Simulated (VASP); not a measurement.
# LaAg (F-43m) in VASP: notebook

The runs below take LaAg through single point, relaxation of cell and atoms, with r2SCAN.

Program: VASP 6.6.1. These are calculated values, not measurements. Logs are shortened: lines on timing, memory, paths and dates and some standing lists are left out, and cuts for length are marked.

### 1 The cell of the first run

Symmetry: F-43m, No. 216, cubic system. The conventional cell has a = 6.852 Å, b = 6.852 Å, c = 6.852 Å, α = 90.00°, β = 90.00°, γ = 90.00°. Within 3.9 Å of La (site symmetry -43m) lie 4 Ag at 2.97 Å. Ag (site symmetry -43m) has 4 La at 2.97 Å within 3.9 Å.

### 2 Single point, r2SCAN

Contents of POSCAR:

```
LaAg
1.0
    0.0000000000      3.4258729651      3.4258729651
    3.4258729651      0.0000000000      3.4258729651
    3.4258729651      3.4258729651      0.0000000000
La Ag
1 1
Direct
    0.0000000000      0.0000000000      0.0000000000
    0.2500000000      0.2500000000      0.2500000000
```

Contents of INCAR.step1:

```
ALGO = Normal ; EDIFF = 1E-5
ENCUT = 550 ; GGA = PE
GGA_COMPAT = F ; ISMEAR = -1
LASPH = T ; LCHARG = F
LMAXMIX = 6 ; LREAL = F
LWAVE = T ; NBANDS = 18
NELM = 200 ; PREC = Accurate
SIGMA = 0.1
```

Contents of INCAR.step2:

```
ALGO = Normal ; EDIFF = 1E-6
ENCUT = 550 ; GGA_COMPAT = F
ISIF = 2 ; ISMEAR = -1
ISTART = 1 ; LASPH = T
LCHARG = T ; LELF = T
LMAXMIX = 6 ; LMIXTAU = T
LREAL = F ; LVHAR = T
LWAVE = F ; METAGGA = R2SCAN
NBANDS = 18 ; NELM = 200
PREC = Accurate ; SIGMA = 0.1
```

Contents of KPOINTS:

```
k-points
0
Gamma
  6 6 6
```

Potentials or basis: VASP PAW PBE potentials, release 64 (La, Ag).

The run is started by

```sh
cat potpaw_PBE.64/La/POTCAR potpaw_PBE.64/Ag/POTCAR > POTCAR
cp INCAR.step1 INCAR
mpirun -np 1 vasp_std > vasp.out
cp INCAR.step2 INCAR
mpirun -np 1 vasp_std > vasp.out
```

OUTCAR:

```text
EDIFF = 1E-6
   ENCUT = 550
   ISIF = 2
   ISMEAR = -1
   ISTART = 1
   LASPH = T
   LREAL = F
   METAGGA = R2SCAN
   NELM = 200
   PREC = Accurate

 ion  position               nearest neighbor table
   1  0.000  0.000  0.000-   2 2.97   2 2.97   2 2.97   2 2.97
   2  0.250  0.250  0.250-   1 2.97   1 2.97   1 2.97   1 2.97

  LATTYP: Found a face centered cubic cell.
 ALAT       =     6.8517459302

  Lattice vectors:

 A1 = (   0.0000000000,   3.4258729651,   3.4258729651)
 A2 = (   3.4258729651,   0.0000000000,   3.4258729651)
 A3 = (   3.4258729651,   3.4258729651,   0.0000000000)

Analysis of symmetry for initial positions (statically):
=====================================================================
 Subroutine PRICEL returns:
 Original cell was already a primitive cell.

 Routine SETGRP: Setting up the symmetry group for a
 face centered cubic supercell.

 Subroutine GETGRP returns: Found 24 space group operations
 (whereof 24 operations were pure point group operations)
 out of a pool of 48 trial point group operations.

The static configuration has the point symmetry T_d .

Analysis of symmetry for dynamics (positions and initial velocities):
=====================================================================
 Subroutine PRICEL returns:
 Original cell was already a primitive cell.

 Routine SETGRP: Setting up the symmetry group for a
 face centered cubic supercell.

 Subroutine GETGRP returns: Found 24 space group operations
 (whereof 24 operations were pure point group operations)
 out of a pool of 48 trial point group operations.

The dynamic configuration has the point symmetry T_d .

 Subroutine INISYM returns: Found 24 space group operations
 (whereof 24 operations are pure point group operations),
 and found     1 'primitive' translations

----------------------------------------------------------------------------------------

                                     Primitive cell

  volume of cell :      80.4162

  direct lattice vectors                    reciprocal lattice vectors
     0.000000000  3.425872965  3.425872965    -0.145948202  0.145948202  0.145948202
     3.425872965  0.000000000  3.425872965     0.145948202 -0.145948202  0.145948202
     3.425872965  3.425872965  0.000000000     0.145948202  0.145948202 -0.145948202

  length of vectors
     4.844916010  4.844916010  4.844916010     0.252789701  0.252789701  0.252789701

  position of ions in fractional coordinates (direct lattice)
     0.000000000  0.000000000  0.000000000
     0.250000000  0.250000000  0.250000000

  ion indices of the primitive-cell ions
   primitive index   ion index
                 1           1
                 2           2

----------------------------------------------------------------------------------------

 KPOINTS: k-points

Automatic generation of k-mesh.
 Grid dimensions read from file:
 generate k-points for:    6    6    6

 Generating k-lattice:

  Cartesian coordinates                     Fractional coordinates (reciprocal lattice)
    -0.024324700  0.024324700  0.024324700     0.166666667  0.000000000  0.000000000
     0.024324700 -0.024324700  0.024324700     0.000000000  0.166666667  0.000000000
     0.024324700  0.024324700 -0.024324700     0.000000000  0.000000000  0.166666667

  Length of vectors
     0.042131617  0.042131617  0.042131617

  Shift w.r.t. Gamma in fractional coordinates (k-lattice)
     0.000000000  0.000000000  0.000000000

 Subroutine IBZKPT returns following result:
 ===========================================

 Found     16 irreducible k-points:

 Following reciprocal coordinates:
            Coordinates               Weight
  0.000000  0.000000  0.000000      1.000000
  0.166667  0.000000  0.000000      8.000000
  0.333333  0.000000  0.000000      8.000000
  0.500000  0.000000  0.000000      4.000000
  0.166667  0.166667  0.000000      6.000000
  0.333333  0.166667  0.000000     24.000000
[... 8 lines left out ...]
 -0.333333  0.333333  0.166667     24.000000
 -0.333333  0.500000  0.166667     12.000000
   k-points           NKPTS =     16   k-points in BZ     NKDIM =     16   number of bands    NBANDS=     18
   number of dos      NEDOS =    301   number of ions     NIONS =      2
   total plane-waves  NPLWV =  64000
   dimension x,y,z NGX =    40 NGY =   40 NGZ =   40
   dimension x,y,z NGXF=    80 NGYF=   80 NGZF=   80
   ions per type =               1   1
   NGX,Y,Z   is equivalent  to a cutoff of  13.73, 13.73, 13.73 a.u.
   NGXF,Y,Z  is equivalent  to a cutoff of  27.45, 27.45, 27.45 a.u.
 SYSTEM =  unknown system
   PREC   = accura    normal or accurate (medium, high low for compatibility)
   ISTART =      1    job   : 0-new  1-cont  2-samecut
   ICHARG =      0    charge: 1-file 2-atom 10-const
   ISPIN  =      1    spin polarized calculation?
   LNONCOLLINEAR =      F non collinear calculations
   LSORBIT =      F    spin-orbit coupling
   LASPH  =      T    aspherical Exc in radial PAW
   ENCUT  =  550.0 eV  40.42 Ry    6.36 a.u.   9.26  9.26  9.26*2*pi/ulx,y,z
   NELM   =    200;   NELMIN=  2; NELMDL=  0     # of ELM steps
   EDIFF  = 0.1E-05   stopping-criterion for ELM
   LREAL  =      F    real-space projection
   EDIFFG = 0.1E-04   stopping-criterion for IOM
   NSW    =      0    number of steps for IOM
   IBRION =     -1    ionic relax: 0-MD 1-quasi-New 2-CG
   NFREE  =      0    steps in history (QN), initial steepest desc. (CG)
   ISIF   =      2    stress and relaxation
   ISYM   =      2    0-nonsym 1-usesym 2-fastsym
   POTIM  = 0.5000    time-step for ionic-motion
   TEBEG  =    0.0;   TEEND  =   0.0 temperature during run
   PSTRESS=    0.0 pullay stress
   NELECT =      22.0000    total number of electrons
   NUPDOWN=      -1.0000    fix difference up-down
   EMIN   =  10.00;   EMAX   =-10.00  energy-range for DOS
   EFERMI =   0.00;   METHOD = LEGACY
   ISMEAR =    -1;   SIGMA  =   0.10  broadening in eV -4-tet -1-fermi 0-gaus
   EFERMI_NEDOS =   21; number of points for ismear=-14 and -15
   IALGO  =     38    algorithm
   IMIX   =      4    mixing-type and parameters
     AMIX     =   0.40;   BMIX     =  1.00
     AMIX_MAG =   1.60;   BMIX_MAG =  1.00
  volume/ion in A,a.u.               =      40.21       271.34
  Fermi-wavevector in a.u.,A,eV,Ry     =   1.062758  2.008322 15.367169  1.129455
  Thomas-Fermi vector in A             =   2.198220
   LORBIT       =      0    0 simple, 1 ext, 2 COOP (PROOUT), +10 PAW based schemes
   METAGGA = R2SCAN    functional components
   LHFCALC =     F    Hartree Fock is set to
   AEXX    =    0.0000 exact exchange contribution
   IVDW    =     0    specifies the selected vdW correction
   LEPSILON=     F    determine dielectric tensor
   LRPA    =     F    only Hartree local field effects (RPA)
 non-spin polarized calculation
  energy-cutoff  :      550.00
  volume of cell :       80.42
 maximum number of plane-waves:      2397
 NGX is ok and might be reduce to    40
   NGX = 19   NGY = 19   NGZ = 19

 number of electron      21.9999998 magnetization

 Free energy of the ion-electron system (eV)
  ---------------------------------------------------
  ext. energy  EPLUGINS =         0.00000000
  ---------------------------------------------------
  free energy    TOTEN  =       -50.30890646 eV

  energy without entropy =      -50.26477045  energy(sigma->0) =      -50.28683846

 E-fermi :   4.6562     XC(G=0):  -9.0029

 val. band max:        4.5559046231   @ k =   0.1667   0.0000   0.0000
 cond. band min:       4.8505101065   @ k =  -0.3333   0.3333   0.1667
 fundamental gap:      0.2946054835
 Fermi energy:         4.6561814404

 k-point     1 :       0.0000    0.0000    0.0000
  band No.  band energies     occupation
      1     -30.2088      2.00000
      2     -13.4143      2.00000
      3     -13.4143      2.00000
      4     -13.4143      2.00000
      5      -0.9050      2.00000
      6      -0.9050      2.00000
[... 10 lines left out ...]
     17       6.0344      0.00000
     18       6.1452      0.00000

 k-point     2 :       0.1667    0.0000    0.0000
  band No.  band energies     occupation
      1     -30.2068      2.00000
      2     -13.4425      2.00000
      3     -13.4169      2.00000
      4     -13.4169      2.00000
      5      -0.9240      2.00000
      6      -0.9240      2.00000
[... 10 lines left out ...]
     17       6.0581      0.00000
     18       6.1467      0.00000

 k-point     3 :       0.3333    0.0000    0.0000
  band No.  band energies     occupation
      1     -30.2029      2.00000
      2     -13.4977      2.00000
      3     -13.4220      2.00000
      4     -13.4220      2.00000
      5      -0.9211      2.00000
      6      -0.9211      2.00000
[... 10 lines left out ...]
     17       6.1311      0.00000
     18       6.1495      0.00000

 k-point     4 :       0.5000    0.0000    0.0000
  band No.  band energies     occupation
      1     -30.2009      2.00000
      2     -13.5247      2.00000
      3     -13.4246      2.00000
      4     -13.4246      2.00000
      5      -0.9584      2.00000
      6      -0.8884      2.00000
[... 10 lines left out ...]
     17       6.1507      0.00000
     18       6.1586      0.00000

 k-point     5 :       0.1667    0.1667    0.0000
  band No.  band energies     occupation
      1     -30.2062      2.00000
      2     -13.4441      2.00000
      3     -13.4216      2.00000
      4     -13.4216      2.00000
      5      -0.9793      2.00000
      6      -0.8767      2.00000
[... 10 lines left out ...]
     17       6.0514      0.00000
     18       6.1401      0.00000

 k-point     6 :       0.3333    0.1667    0.0000
  band No.  band energies     occupation
      1     -30.2029      2.00000
      2     -13.4839      2.00000
      3     -13.4299      2.00000
      4     -13.4277      2.00000
      5      -1.0019      2.00000
      6      -0.8704      2.00000
[... 10 lines left out ...]
     17       6.1152      0.00000
     18       6.1402      0.00000

 k-point     7 :       0.5000    0.1667    0.0000
  band No.  band energies     occupation
      1     -30.2002      2.00000
      2     -13.5134      2.00000
      3     -13.4418      2.00000
      4     -13.4292      2.00000
      5      -0.9998      2.00000
      6      -0.9247      2.00000
[... 10 lines left out ...]
     17       6.1467      0.00000
     18       6.1546      0.00000

 k-point     8 :      -0.3333    0.1667    0.0000
  band No.  band energies     occupation
      1     -30.2009      2.00000
      2     -13.5042      2.00000
      3     -13.4451      2.00000
      4     -13.4246      2.00000
      5      -0.9720      2.00000
      6      -0.9577      2.00000
[... 10 lines left out ...]
     17       6.1497      0.00000
     18       6.1516      0.00000

 k-point     9 :      -0.1667    0.1667    0.0000
  band No.  band energies     occupation
      1     -30.2042      2.00000
      2     -13.4695      2.00000
      3     -13.4322      2.00000
      4     -13.4184      2.00000
      5      -0.9708      2.00000
      6      -0.8924      2.00000
[... 10 lines left out ...]
     17       6.1028      0.00000
     18       6.1467      0.00000

 k-point    10 :       0.3333    0.3333    0.0000
  band No.  band energies     occupation
      1     -30.2009      2.00000
      2     -13.5013      2.00000
      3     -13.4359      2.00000
      4     -13.4359      2.00000
      5      -1.0397      2.00000
      6      -0.8429      2.00000
[... 10 lines left out ...]
     17       6.1187      0.00000
     18       6.1302      0.00000

 k-point    11 :       0.5000    0.3333    0.0000
  band No.  band energies     occupation
      1     -30.1989      2.00000
      2     -13.5141      2.00000
      3     -13.4524      2.00000
      4     -13.4385      2.00000
      5      -1.0305      2.00000
      6      -0.9376      2.00000
[... 10 lines left out ...]
     17       6.1377      0.00000
     18       6.1460      0.00000

 k-point    12 :      -0.3333    0.3333    0.0000
  band No.  band energies     occupation
      1     -30.1989      2.00000
      2     -13.4949      2.00000
      3     -13.4778      2.00000
      4     -13.4328      2.00000
      5      -1.0518      2.00000
      6      -0.9412      2.00000
[... 10 lines left out ...]
     17       6.1442      0.00000
     18       6.1530      0.00000

 k-point    13 :       0.5000    0.5000    0.0000
  band No.  band energies     occupation
      1     -30.1982      2.00000
      2     -13.5287      2.00000
      3     -13.4431      2.00000
      4     -13.4431      2.00000
      5      -0.9987      2.00000
      6      -0.9209      2.00000
[... 10 lines left out ...]
     17       6.1362      0.00000
     18       6.1472      0.00000

 k-point    14 :       0.5000    0.3333    0.1667
  band No.  band energies     occupation
      1     -30.2002      2.00000
      2     -13.4991      2.00000
      3     -13.4532      2.00000
      4     -13.4320      2.00000
      5      -1.0072      2.00000
      6      -0.9651      2.00000
[... 10 lines left out ...]
     17       6.1397      0.00000
     18       6.1459      0.00000

 k-point    15 :      -0.3333    0.3333    0.1667
  band No.  band energies     occupation
      1     -30.1989      2.00000
      2     -13.5004      2.00000
      3     -13.4688      2.00000
      4     -13.4364      2.00000
      5      -1.0359      2.00000
      6      -0.9791      2.00000
[... 10 lines left out ...]
     17       6.1416      0.00000
     18       6.1518      0.00000

 k-point    16 :      -0.3333    0.5000    0.1667
  band No.  band energies     occupation
      1     -30.1982      2.00000
      2     -13.5087      2.00000
      3     -13.4634      2.00000
      4     -13.4436      2.00000
      5      -1.0174      2.00000
      6      -1.0136      2.00000
[... 10 lines left out ...]
     17       6.1354      0.00000
     18       6.1420      0.00000

------------------------ aborting loop because EDIFF is reached ----------------------------------------

  FORCE on cell =-STRESS in cart. coord.  units (eV):
  Direction    XX          YY          ZZ          XY          YZ          ZX
  --------------------------------------------------------------------------------------
  -------------------------------------------------------------------------------------
  Total       -0.0187674     -0.0187674     -0.0187674      0.0000000      0.0000000      0.0000000
  in kB       -0.3739133     -0.3739133     -0.3739133      0.0000000      0.0000000      0.0000000
  external PRESSURE =      -0.3739133 kB  Pullay stress =       0.0000000 kB

 VOLUME and BASIS-vectors are now :
 -----------------------------------------------------------------------------
  energy-cutoff  :      550.00
  volume of cell :       80.42
      direct lattice vectors                 reciprocal lattice vectors
     0.000000000  3.425872965  3.425872965    -0.145948202  0.145948202  0.145948202
     3.425872965  0.000000000  3.425872965     0.145948202 -0.145948202  0.145948202
     3.425872965  3.425872965  0.000000000     0.145948202  0.145948202 -0.145948202

 POSITION                                       TOTAL-FORCE (eV/Angst)
 -----------------------------------------------------------------------------------
      0.00000      0.00000      0.00000         0.000000      0.000000     -0.000000
      1.71294      1.71294      1.71294        -0.000000     -0.000000      0.000000
 -----------------------------------------------------------------------------------
    total drift:                                0.000000      0.000000      0.000000

  FREE ENERGIE OF THE ION-ELECTRON SYSTEM (eV)
  ---------------------------------------------------
  free  energy   TOTEN  =       -50.3089064637 eV

  energy  without entropy=      -50.2647704528  energy(sigma->0) =      -50.28683846
```

Run time: 83 s. Hardware: 1 thread of Intel Xeon 6975P-C (Granite Rapids), shared host; peak memory 0.28 GiB.

What came out:

```
Free energy            : -50.3089 eV
Pressure               : 0.0 GPa
Band gap on the k mesh : zero (bands 11 and 12 overlap by 0.08 eV)
```

Caveat: the PAW data sets were made with another functional, which shifts forces and pressure a little; spin-orbit coupling is left out, which moves the levels of the heavy elements.

### 3 Relaxation of cell and atoms, r2SCAN

This run uses another cell than the first one, of 33.70 Å³/atom.

Contents of POSCAR:

```
LaAg
1.0
    0.0000000000      3.2300000000      3.2300000000
    3.2300000000      0.0000000000      3.2300000000
    3.2300000000      3.2300000000      0.0000000000
La Ag
1 1
Direct
    0.0000000000      0.0000000000      0.0000000000
    0.2500000000      0.2500000000      0.2500000000
```

Contents of INCAR.step1:

```
PREC = Accurate
ENCUT = 550
ISMEAR = -1
SIGMA = 0.1
LREAL = F
LASPH = T
NELM = 200
GGA = PE
ALGO = Normal
EDIFF = 1E-5
LWAVE = T
LCHARG = F
GGA_COMPAT = F
IBRION = 2
ISIF = 3
EDIFFG = -0.005
NELMIN = 4
NSW = 100
LMAXMIX = 6
```

Contents of INCAR.step2:

```
PREC = Accurate
ENCUT = 550
EDIFF = 1E-7
ISMEAR = -1
SIGMA = 0.1
LREAL = F
LASPH = T
NELM = 200
ALGO = Normal
ISIF = 3
LWAVE = F
LCHARG = F
METAGGA = R2SCAN
LMIXTAU = T
IBRION = 2
NSW = 80
EDIFFG = -0.01
ISTART = 1
GGA_COMPAT = F
NELMIN = 4
LMAXMIX = 6
```

Contents of KPOINTS:

```
Automatic mesh
0
Gamma
  6 6 6
```

Potentials or basis: VASP PAW PBE potentials, release 64 (La, Ag).

The run is started by

```sh
cat potpaw_PBE.64/La/POTCAR potpaw_PBE.64/Ag/POTCAR > POTCAR
cp INCAR.step1 INCAR
mpirun -np 1 vasp_std > vasp.out
cp INCAR.step2 INCAR
mpirun -np 1 vasp_std > vasp.out
```

Run time: 5.3 min. Hardware: 1 thread of Intel Xeon 6975P-C (Granite Rapids), shared host; peak memory 0.25 GiB.

The run converged. Its results:

| Quantity | Value |
| --- | --- |
| Free energy | -50.3067 eV |
| Relaxed volume | 40.17 Å³/atom |
| Relaxed cell | a = 4.844 Å, b = 4.844 Å, c = 4.844 Å, α = 60.00°, β = 60.00°, γ = 60.00° |
| Space group after relaxing (to 0.1 Å) | F-43m (No. 216) |
| Energy gained by relaxing | 150.2 meV/atom |
| Ionic steps | 5 |
| Pressure after relaxing | 0.0 GPa |
| Band gap on the k mesh | zero (bands 11 and 12 overlap by 0.08 eV) |

The path:
```
step  energy change (eV)  largest force (eV/Å)  pressure (GPa)  volume (Å³)
   1              0.0000                0.0000            8.67        67.40
   2             -0.2533                0.0000           -2.19        86.78
   3             -0.3003                0.0000            0.05        80.26
   4             -0.3003                0.0000           -0.07        80.54
   5             -0.3003                0.0000            0.01        80.35
```

Final structure:
```
La Ag
1.0
     0.00000    3.42490    3.42490
     3.42490    0.00000    3.42490
     3.42490    3.42490    0.00000
La Ag
1 1
Direct
  0.00000 0.00000 0.00000
  0.25000 0.25000 0.25000
```

Levels at points of the mesh, in eV from the Fermi level:
```
           k point  band 7  band 8  band 9  band 10  band 11  band 12  band 13  band 14  band 15
(0.00, 0.00, 0.00)   -5.40   -5.40   -5.40    -4.36     0.28     0.28     0.28     1.12     1.38
(0.50, 0.00, 0.00)   -5.55   -5.46   -5.46    -2.85    -0.36     0.60     0.60     1.23     1.43
(0.50, 0.50, 0.00)   -5.54   -5.54   -5.45    -2.15    -1.16     1.02     1.22     1.22     1.47
```

Caveat: the volume moved by over 15 % at a fixed basis, so the end points are rough; the PAW data sets were made with another functional, which shifts forces and pressure a little; spin-orbit coupling is left out, which moves the levels of the heavy elements.
